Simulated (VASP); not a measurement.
Runs of VASP 6.6.1 on CrC3. All rows change the cell; the cell of one of them follows. Symmetry: Pm-3m, No. 221, cubic system. Conventional cell: a = 3.602 Å, b = 3.602 Å, c = 3.602 Å, α = 90.00°, β = 90.00°, γ = 90.00°. Around Cr (site symmetry m-3m) lie 12 C at 2.55 Å. C (site symmetry 4/mmm) has 4 Cr at 2.55 Å and 8 C at 2.55 Å as nearest neighbours. The cell was built by a generator and needn't be a form met in nature.

| task | cell | k mesh | cutoff (eV) | gap on the mesh (eV) | pressure (GPa) | moment (μB) | relaxed volume (Å³/atom) |
| --- | --- | --- | --- | --- | --- | --- | --- |
| relaxation of cell and atoms | relaxed from: species swapped into the VPt3 type (Pm-3m, No. 221) | 6 × 6 × 6 | 600 | none | -0.4 | 1.44 | (a) |
| relaxation of cell and atoms | relaxed from: species swapped into the VPt3 type (Pm-3m, No. 221) | 14 × 14 × 14 | 600 | none | 0.0 | 0.00 | 7.40 |
| single point | species swapped into the VPt3 type (Pm-3m, No. 221) | 14 × 14 × 14 | 520 | none | -4.8 | 0.00 | - |
| single point | species swapped into the VPt3 type (Pm-3m, No. 221) | 6 × 6 × 6 | 520 | none | -34.3 | 2.72 | - |

Alike in all rows: level PBE; potentials or basis VASP PAW PBE potentials, release 64 (Cr_pv, C); spin collinear, typed start; smearing gaussian 0.1 eV.

Problem. Fill in the values left out.

Solution. (a) 7.56.

Caveats: the volume moved by over 15 % at a fixed basis, so the end points are rough (some runs); the pressure on the cell as given is tens of GPa (some runs).

A gap of «none» marks a metal or a gap under the smearing width.

Wall times with 4 atoms in the input: PBE single point (2 runs), 51 s to 3.8 min each; PBE cell relaxation (2 runs), 6.7 to 8.2 min each. They ran on one MPI rank of Intel Xeon Platinum 8259CL (Skylake/Cascade Lake) or Intel Xeon Platinum 8488C (Sapphire Rapids). Launch command: `mpirun -np 1 vasp_std > vasp.out`. This isn't a like-for-like benchmark. The hosts were shared with other jobs.
